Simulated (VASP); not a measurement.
An input for the unnamed code (written as the equivalent of a VASP run, and not itself run):

Unnamed-code input:
```yaml
crystal:
  lattice:
    - [-2.7126813, 2.7126813, 5.3338181]
    - [2.7126813, -2.7126813, 5.3338181]
    - [2.7126813, 2.7126813, -5.3338181]
  atoms:
    - { symbol: Zn, position: [0.0000000, 1.0000000, 0.0000000] }
    - { symbol: Zn, position: [0.7500000, 0.2500000, 0.5000000] }
    - { symbol: Ge, position: [0.5000000, 0.5000000, 0.0000000] }
    - { symbol: Ge, position: [0.2500000, 0.7500000, 0.5000000] }
    - { symbol: P, position: [0.8750000, 0.8728707, 0.4978707] }
    - { symbol: P, position: [0.1271293, 0.6250000, 0.0021293] }
    - { symbol: P, position: [0.3750000, 0.3771293, 0.5021293] }
    - { symbol: P, position: [0.6228707, 0.1250000, 0.9978707] }
kpoints:
  mp_grid: { grid: [5, 5, 5] }
hamiltonian:
  xc: r2scan
  pseudopotentials: { kind: paw }
scf:
  occupations: { method: gaussian, width: 0.05 }
  max_iter: 100
relax:
  max_steps: 60
  f_tol: 0.02
  cell: {}
output: { forces: true, stress: true, eigenvalues: true }
```

Q: Write the VASP files for the same calculation (r2SCAN).

A: Several could match; the one computed here: 
File KPOINTS:
```
Automatic mesh
0
Gamma
5 5 5
0 0 0
```

**POSCAR**
```
ZnGeP2
1
   -2.7126813301     2.7126813301     5.3338180728
    2.7126813301    -2.7126813301     5.3338180728
    2.7126813301     2.7126813301    -5.3338180728
Zn Ge P
2 2 4
Direct
  0.0000000000   1.0000000000   0.0000000000
  0.7500000000   0.2500000000   0.5000000000
  0.5000000000   0.5000000000   0.0000000000
  0.2500000000   0.7500000000   0.5000000000
  0.8750000000   0.8728707458   0.4978707458
  0.1271292542   0.6250000000   0.0021292542
  0.3750000000   0.3771292542   0.5021292542
  0.6228707458   0.1250000000   0.9978707458
```

**INCAR**
```
# general
SYSTEM =ZnGeP2
PREC   =Accurate
ENCUT  =400
LREAL  =.False.
LASPH  =.True.

# electronic loop
EDIFF  =1E-6
NELM   =100
ALGO   =Normal
LMAXMIX=4
LMIXTAU=.True.

# smearing
ISMEAR =0
SIGMA  =0.05

# functional
METAGGA=R2SCAN

# ions
IBRION =2
NSW    =60
ISIF   =3
EDIFFG =-0.02

# output
LWAVE  =.False.
LCHARG =.False.
```

POTCAR, in this order: Zn Ge_d P (PBE.64 set). Program: vasp_std.

What does not carry over: each code has its own PAW files, so the cut-off isn't converted (ENCUT is set for VASP's; basis.ecutwfc is left out, and the unnamed code then takes the one that its files recommend); the unnamed code stops its SCF on the density residual and VASP on the energy change (EDIFF).

The compound is ZnGeP2 in the chalcopyrite structure. This run relaxes it. Symmetry was kept, so distortions that lower it aren't found. The start is the result of an earlier pass.
